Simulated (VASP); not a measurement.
Energy against volume of ZrN (rock salt). The numbers are results of LDA (Ceperley-Alder, Perdew-Zunger), VASP's LDA PAW potentials (set 64) (plane waves; VASP), not measurements. Numerical set-up: 520 eV cut-off, 14×14×14 Γ-centred mesh, first-order Methfessel-Paxton smearing of 0.10 eV, potentials Zr_sv N.

| V (Å³/atom) | E (eV/atom) |
|---|---|
| 11.260 | -11.19690 |
| 11.608 | -11.20717 |
| 11.956 | -11.19893 |
| 12.304 | -11.17489 |

Task: Fit these four points and predict the energy of the run at 10.911 Å³/atom.

Result: A cubic in V^(−2/3), the third-order Birch-Murnaghan form, passes through the four points with V0 = 11.62 Å³/atom and B0 = 283 GPa, and gives -11.1648 eV/atom there. The run gave -11.1649 eV/atom, -0.1 meV/atom from the fit; all five points give B0 = 282 GPa.

The compound is ZrN in the rock salt structure. It was relaxed first.
